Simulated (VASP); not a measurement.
# Mo2SeS3 (Pmn2_1) in VASP: single point with PBE+D3(BJ)

Aim: the single point of Mo2SeS3 with PBE+D3(BJ).

All numbers are computed with VASP 6.6.1; they aren't measurements. Logs are shortened: lines on timing, memory, paths and dates and some standing lists are left out, and cuts for length are marked.

**1. The cell of the first run**

Symmetry: Pmn2_1, No. 31, orthorhombic system. Conventional cell: a = 3.183 Å, b = 5.507 Å, c = 12.250 Å, α = 90.00°, β = 90.00°, γ = 90.00°. Within 3.3 Å of Mo (site symmetry m) lie 4 S at 2.40 Å and 2 Se at 2.52 Å and 6 Mo at 3.15 to 3.21 Å. Within 3.3 Å of Mo (site symmetry m) lie 5 S at 2.40 Å and 1 Se at 2.53 Å and 6 Mo at 3.15 to 3.21 Å. Within 3.5 Å of Se (site symmetry m) lie 3 Mo at 2.52 to 2.53 Å and 8 S at 3.18 to 3.41 Å and 2 Se at 3.18 Å. S (site symmetry m) has 3 Mo at 2.40 Å and 3 S at 3.12 to 3.18 Å and 4 Se at 3.18 to 3.19 Å within 3.2 Å. Within 3.6 Å of S (site symmetry m) lie 3 Mo at 2.40 Å and 7 S at 3.17 to 3.55 Å and 3 Se at 3.25 to 3.41 Å. Within 3.2 Å of S (site symmetry m) lie 3 Mo at 2.40 Å and 7 S at 3.12 to 3.19 Å.

**2. Single point, PBE+D3(BJ)**

File INCAR:

```
PREC = Accurate
ENCUT = 500
EDIFF = 1E-6
ISMEAR = 0
SIGMA = 0.1
LREAL = False
LASPH = True
NELM = 120
ALGO = Normal
ISIF = 2
LWAVE = False
LCHARG = False
GGA = PE
IVDW = 12
NBANDS = 64
GGA_COMPAT = False
```

File KPOINTS:

```
Automatic mesh
0
Gamma
  8 8 2
```

File POSCAR:

```
Mo2SeS3
1.0
    6.3605862923     -0.0028057461      0.0000000000
   -1.5913614993      2.7563189670      0.0000000000
    0.0000000000      0.0000000000     12.2500010381
Mo Se S
4 2 6
Direct
    0.1628513558      0.6628513558      0.2527561305
    0.6685190522      0.6685190522      0.2522591439
    0.3371486442      0.3371486442      0.7527561305
    0.8314809478      0.3314809478      0.7522591439
    0.1678818315      0.6678818315      0.6121703179
    0.3321181685      0.3321181685      0.1121703179
    0.6674018503      0.6674018503      0.6252776841
    0.8325981497      0.3325981497      0.1252776841
    0.1664468520      0.6664468520      0.8776058926
    0.6690490992      0.6690490992      0.8799308310
    0.3335531480      0.3335531480      0.3776058926
    0.8309509008      0.3309509008      0.3799308310
```

Potentials or basis: VASP PAW PBE potentials, release 64 (Mo_sv, Se, S).

Launch:

```console
cat potpaw_PBE.64/Mo_sv/POTCAR potpaw_PBE.64/Se/POTCAR potpaw_PBE.64/S/POTCAR > POTCAR
mpirun -np 1 vasp_std > vasp.out
```

OUTCAR:

```text
PREC = Accurate
   ENCUT = 500
   EDIFF = 1E-6
   ISMEAR = 0
   LREAL = False
   LASPH = True
   NELM = 120
   ISIF = 2
   GGA = PE
   IVDW = 12
 IVDW          = 12

 ion  position               nearest neighbor table
   1  0.163  0.663  0.253-   8 2.40  11 2.40  11 2.40  12 2.40   6 2.52   6 2.52   2 3.15   2 3.15
                             2 3.21   2 3.21
   2  0.669  0.669  0.252-  11 2.40   8 2.40   8 2.40  12 2.40  12 2.40   6 2.53   1 3.15   1 3.15
                             1 3.21   1 3.21
   3  0.337  0.337  0.753-   7 2.40   9 2.40   9 2.40  10 2.40   5 2.52   5 2.52   4 3.15   4 3.15
                             4 3.21   4 3.21
   4  0.831  0.331  0.752-   9 2.40   7 2.40   7 2.40  10 2.40  10 2.40   5 2.53   3 3.15   3 3.15
                             3 3.21   3 3.21
   5  0.168  0.668  0.612-   3 2.52   3 2.52   4 2.53
   6  0.332  0.332  0.112-   1 2.52   1 2.52   2 2.53
   7  0.667  0.667  0.625-   3 2.40   4 2.40   4 2.40
   8  0.833  0.333  0.125-   1 2.40   2 2.40   2 2.40
   9  0.166  0.666  0.878-   3 2.40   3 2.40   4 2.40
  10  0.669  0.669  0.880-   3 2.40   4 2.40   4 2.40
  11  0.334  0.334  0.378-   1 2.40   1 2.40   2 2.40
  12  0.831  0.331  0.380-   1 2.40   2 2.40   2 2.40

  Warning from LATTYP: Monoclinic adjustment (A1->A3, A2->A1, A3->A2)!
  LATTYP: Found a simple orthorhombic cell.
 ALAT       =     3.1827229960
 B/A-ratio  =     1.7302876953
 C/A-ratio  =     3.8489058122

  Lattice vectors:

 A1 = (   1.5913614993,  -2.7563189670,   0.0000000000)
 A2 = (   4.7692247930,   2.7535132209,   0.0000000000)
 A3 = (   0.0000000000,   0.0000000000,  12.2500010381)

Analysis of symmetry for initial positions (statically):
=====================================================================
 Subroutine PRICEL returns:
 Original cell was already a primitive cell.

 Routine SETGRP: Setting up the symmetry group for a
 simple orthorhombic supercell.

 Subroutine GETGRP returns: Found  4 space group operations
 (whereof  2 operations were pure point group operations)
 out of a pool of  8 trial point group operations.

The static configuration has the point symmetry C_1h.
 The point group associated with its full space group is C_2v.

Analysis of symmetry for dynamics (positions and initial velocities):
=====================================================================
 Subroutine PRICEL returns:
 Original cell was already a primitive cell.

 Routine SETGRP: Setting up the symmetry group for a
 simple orthorhombic supercell.

 Subroutine GETGRP returns: Found  4 space group operations
[... 137 lines left out ...]
   EMIN   =  10.00;   EMAX   =-10.00  energy-range for DOS
   EFERMI =   0.00;   METHOD = LEGACY
   ISMEAR =     0;   SIGMA  =   0.10  broadening in eV -4-tet -1-fermi 0-gaus
   EFERMI_NEDOS =   21; number of points for ismear=-14 and -15
   IALGO  =     38    algorithm
   IMIX   =      4    mixing-type and parameters
     AMIX     =   0.40;   BMIX     =  1.00
     AMIX_MAG =   1.60;   BMIX_MAG =  1.00
  volume/ion in A,a.u.               =      17.89       120.74
  Fermi-wavevector in a.u.,A,eV,Ry     =   1.285687  2.429596 22.490307  1.652991
  Thomas-Fermi vector in A             =   2.417806
   LORBIT       =      0    0 simple, 1 ext, 2 COOP (PROOUT), +10 PAW based schemes
   GGA     = PE    functional components
   LHFCALC =     F    Hartree Fock is set to
   AEXX    =    0.0000 exact exchange contribution
   IVDW    =    12    specifies the selected vdW correction
   LEPSILON=     F    determine dielectric tensor
   LRPA    =     F    only Hartree local field effects (RPA)
 non-spin polarized calculation
 Gauss-broadening in eV      SIGMA  =   0.10
  energy-cutoff  :      500.00
  volume of cell :      214.71
 maximum number of plane-waves:      5480
 NGX is ok and might be reduce to    48
   NGX = 23   NGY = 11   NGZ = 45

 number of electron     104.0000011 magnetization

 Free energy of the ion-electron system (eV)
  ---------------------------------------------------
  ext. energy  EPLUGINS =         0.00000000
  ---------------------------------------------------
  free energy    TOTEN  =       -85.20124791 eV

  energy without entropy =      -85.20124791  energy(sigma->0) =      -85.20124791

 E-fermi :   8.0101     XC(G=0): -10.9704

 val. band max:        7.6487080564   @ k =   0.0000   0.0000   0.0000
 cond. band min:       8.3804833331   @ k =  -0.3750   0.3750   0.0000
 fundamental gap:      0.7317752767
 Fermi energy:         8.0100712316

 k-point     1 :       0.0000    0.0000    0.0000
  band No.  band energies     occupation
      1     -53.8235      2.00000
      2     -53.8235      2.00000
      3     -53.7715      2.00000
      4     -53.7715      2.00000
      5     -28.1285      2.00000
      6     -28.1285      2.00000
[... 1597 lines left out ...]
     63      10.6226      0.00000
     64      10.6226      0.00000

 [... further k-points ...]

------------------------ aborting loop because EDIFF is reached ----------------------------------------

 Edisp (eV)   -5.38361

 E8    (eV) :    -2.2120

  FORCE on cell =-STRESS in cart. coord.  units (eV):
  Direction    XX          YY          ZZ          XY          YZ          ZX
  --------------------------------------------------------------------------------------
  -------------------------------------------------------------------------------------
  Total      -0.19833    -0.20573     0.14697     0.00640     0.00000     0.00000
  in kB      -1.47997    -1.53514     1.09670     0.04778     0.00000     0.00000
  external pressure =       -0.64 kB  Pullay stress =        0.00 kB

 VOLUME and BASIS-vectors are now :
 -----------------------------------------------------------------------------
  energy-cutoff  :      500.00
  volume of cell :      214.71
      direct lattice vectors                 reciprocal lattice vectors
     6.360586292 -0.002805746  0.000000000     0.157258261  0.090793100  0.000000000
    -1.591361499  2.756318967  0.000000000     0.000160078  0.362895135  0.000000000
     0.000000000  0.000000000 12.250001038     0.000000000  0.000000000  0.081632646

 POSITION                                       TOTAL-FORCE (eV/Angst)
 -----------------------------------------------------------------------------------
     -0.01901      1.82657      3.09626        -0.005348     -0.003087     -0.002979
      3.18832      1.84078      3.09017         0.004126      0.002382     -0.010163
      1.60794      0.92834      9.22126         0.005348      0.003087     -0.002979
      4.76120      0.91133      9.21518        -0.004126     -0.002382     -0.010163
      0.00499      1.84042      7.49909         0.001618      0.000934     -0.018197
      1.58395      0.91449      1.37409        -0.001618     -0.000934     -0.018197
      3.18299      1.83770      7.65965        -0.003231     -0.001866      0.029085
      4.76653      0.91441      1.53465         0.003231      0.001866      0.029085
     -0.00186      1.83647     10.75067         0.006405      0.003698     -0.014158
      3.19085      1.84224     10.77915        -0.006803     -0.003928      0.016412
      1.59079      0.91844      4.62567        -0.006405     -0.003698     -0.014158
      4.75867      0.90987      4.65415         0.006803      0.003928      0.016412
 -----------------------------------------------------------------------------------
    total drift:                               -0.000000      0.000001     -0.000109

  FREE ENERGIE OF THE ION-ELECTRON SYSTEM (eV)
  ---------------------------------------------------
  free  energy   TOTEN  =       -90.5848582939 eV

  energy  without entropy=      -90.5848582919  energy(sigma->0) =      -90.58485829
```

Wall time 14 min (1 thread of Intel Xeon 8259CL, shared host); peak memory 0.65 GiB.

Results:

| Quantity | Value |
| --- | --- |
| Free energy | -90.5849 eV |
| Pressure | -0.1 GPa |
| Largest force | 0.029 eV/Å |
| Band gap on the k mesh | 0.73 eV (least direct gap 1.34 eV) |
| Dispersion energy per atom | -0.449 eV |

Forces on the atoms (eV/Å):
```
Mo  -0.005 -0.003 -0.003
Mo   0.004  0.002 -0.010
Mo   0.005  0.003 -0.003
Mo  -0.004 -0.002 -0.010
Se   0.002  0.001 -0.018
Se  -0.002 -0.001 -0.018
S   -0.003 -0.002  0.029
S    0.003  0.002  0.029
S    0.006  0.004 -0.014
S   -0.007 -0.004  0.016
S   -0.006 -0.004 -0.014
S    0.007  0.004  0.016
```

Stress tensor (GPa, compression positive):
```
-0.15  0.00  0.00
 0.00 -0.15  0.00
 0.00  0.00  0.11
```
